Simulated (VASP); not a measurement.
Computed with PBE GGA, VASP's PBE PAW potentials (set 64) (plane waves; VASP 6.6.1).

The input files of a VASP run:

### INCAR
```
ALGO = Normal
EDIFF = 1E-6
ENCUT = 520
GGA = PE
ISIF = 2
ISMEAR = 0
LASPH = T
LCHARG = F
LMAXMIX = 4
LREAL = F
LWAVE = F
NBANDS = 48
NELM = 100
PREC = Accurate
SIGMA = 0.05
SYSTEM = SnO
```

**KPOINTS**
```
Automatic mesh
0
Gamma
5 5 4
0 0 0
```

### POSCAR
```
SnO
4.93680
  0.7851239669   0.0000000000   0.0000000000
  0.0000000000   0.7851239669   0.0000000000
  0.0000000000   0.0000000000   1.0000000000
Sn O
2 2
Cart
  0.3925619835   0.0000000000   0.7620000000
  0.0000000000   0.3925619835   0.2380000000
  0.3925619835   0.3925619835   0.0000000000
  0.0000000000   0.0000000000   0.0000000000
```

POTCAR, in this order: Sn_d O (PBE.64 set). Program: vasp_std.

Output

### OSZICAR
```
       N       E                     dE             d eps       ncg     rms          rms(c)
DAV:   1     0.446984913329E+03    0.44698E+03   -0.16570E+04  2128   0.125E+03
DAV:   2     0.492974709305E+02   -0.39769E+03   -0.35701E+03  1744   0.439E+02
DAV:   3    -0.231007652208E+02   -0.72398E+02   -0.71005E+02  1920   0.121E+02
DAV:   4    -0.264655707356E+02   -0.33648E+01   -0.33595E+01  2032   0.281E+01
DAV:   5    -0.265315985108E+02   -0.66028E-01   -0.66023E-01  2160   0.419E+00    0.117E+01
DAV:   6    -0.228510067597E+02    0.36806E+01   -0.11340E+01  2760   0.270E+01    0.517E+00
DAV:   7    -0.227383487568E+02    0.11266E+00   -0.17440E+00  2096   0.525E+00    0.241E+00
DAV:   8    -0.227151130617E+02    0.23236E-01   -0.20268E-01  1984   0.196E+00    0.616E-01
DAV:   9    -0.227147631931E+02    0.34987E-03   -0.13687E-02  2432   0.697E-01    0.257E-01
DAV:  10    -0.227156616883E+02   -0.89850E-03   -0.34053E-03  2136   0.333E-01    0.751E-02
DAV:  11    -0.227155826103E+02    0.79078E-04   -0.51405E-04  2496   0.139E-01    0.178E-02
DAV:  12    -0.227155932347E+02   -0.10624E-04   -0.79680E-05  2136   0.403E-02    0.106E-02
DAV:  13    -0.227155934147E+02   -0.18008E-06   -0.73837E-06  2088   0.136E-02
   1 F= -.22715593E+02 E0= -.22715593E+02  d E =-.680151E-14
```

**OUTCAR**
```
------------------------ aborting loop because EDIFF is reached ----------------------------------------
  FORCE on cell =-STRESS in cart. coord.  units (eV):
  Direction    XX          YY          ZZ          XY          YZ          ZX
  --------------------------------------------------------------------------------------
  Total       -0.3889701     -0.3889701     -0.3671311      0.0000000     -0.0000000      0.0000000
  in kB       -8.4026014     -8.4026014     -7.9308309      0.0000000     -0.0000000      0.0000000
  external PRESSURE =      -8.2453446 kB  Pullay stress =       0.0000000 kB
  volume of cell :       74.17
      direct lattice vectors                 reciprocal lattice vectors
     3.876000000  0.000000000  0.000000000     0.257997936  0.000000000  0.000000000
     0.000000000  3.876000000  0.000000000     0.000000000  0.257997936  0.000000000
     0.000000000  0.000000000  4.936800000     0.000000000  0.000000000  0.202560363
 POSITION                                       TOTAL-FORCE (eV/Angst)
 -----------------------------------------------------------------------------------
      1.93800      0.00000      3.76184         0.000000     -0.000000      0.317897
      0.00000      1.93800      1.17496        -0.000000     -0.000000     -0.317897
      1.93800      1.93800      0.00000         0.000000      0.000000      0.000000
      0.00000      0.00000      0.00000         0.000000     -0.000000      0.000000
 -----------------------------------------------------------------------------------
    total drift:                                0.000000      0.000000     -0.000000
  FREE ENERGIE OF THE ION-ELECTRON SYSTEM (eV)
  ---------------------------------------------------
  free  energy   TOTEN  =       -22.7155934147 eV

  energy  without entropy=      -22.7155934147  energy(sigma->0) =      -22.71559341
```
(Selected blocks of OUTCAR.)

File OUTCAR:
```
 val. band max:        6.3581226310   @ k =   0.0000   0.0000   0.0000

 cond. band min:       7.0177258780   @ k =   0.4000   0.4000   0.0000


 Fermi energy:         6.6053490701

 k-point     1 :       0.0000    0.0000    0.0000
  band No.  band energies     occupation
      1     -15.3817      2.00000
      2     -15.0472      2.00000
      3     -15.0454      2.00000
      4     -15.0454      2.00000
      5     -15.0190      2.00000
      6     -15.0037      2.00000
      7     -14.9736      2.00000
      8     -14.9593      2.00000
      9     -14.9438      2.00000
     10     -14.9438      2.00000
     11     -13.2341      2.00000
     12     -10.9227      2.00000
     13      -0.8839      2.00000
     14      -0.0851      2.00000
     15       0.6295      2.00000
     16       0.6295      2.00000
     17       3.2566      2.00000
     18       3.5623      2.00000
     19       3.5623      2.00000
     20       6.3581      2.00000
     21       8.3717      0.00000
     22      10.7769      0.00000
     23      11.0086      0.00000
     24      11.0086      0.00000
     25      12.0040      0.00000
     26      12.0040      0.00000
     27      13.1037      0.00000
     28      13.6055      0.00000
     29      17.0062      0.00000
     30      18.7498      0.00000
     31      21.3082      0.00000
     32      21.3082      0.00000
     33      21.5960      0.00000
     34      21.5960      0.00000
     35      21.6347      0.00000
     36      21.6463      0.00000
     37      22.8926      0.00000
     38      23.8455      0.00000
     39      23.8455      0.00000
     40      24.7945      0.00000
     41      24.8584      0.00000
     42      25.6358      0.00000
     43      28.7424      0.00000
     44      29.9743      0.00000
     45      29.9743      0.00000
     46      31.4473      0.00000
     47      31.4473      0.00000
     48      32.3802      0.00000

 k-point     2 :       0.2000    0.0000    0.0000
  band No.  band energies     occupation
...
```

Unless said otherwise, spin-orbit coupling is left out, though it shifts the bands of the heavy elements here.

The compound is SnO in the litharge structure. The cell was not relaxed at this level. The 5 × 5 × 4 mesh misses the M point (0.5, 0.5, 0), where the conduction band of SnO has its minimum, so the gap between the printed band edges is too large. The run is one of a series of settings (NBANDS = 48 against the base run), some of them coarse on purpose.
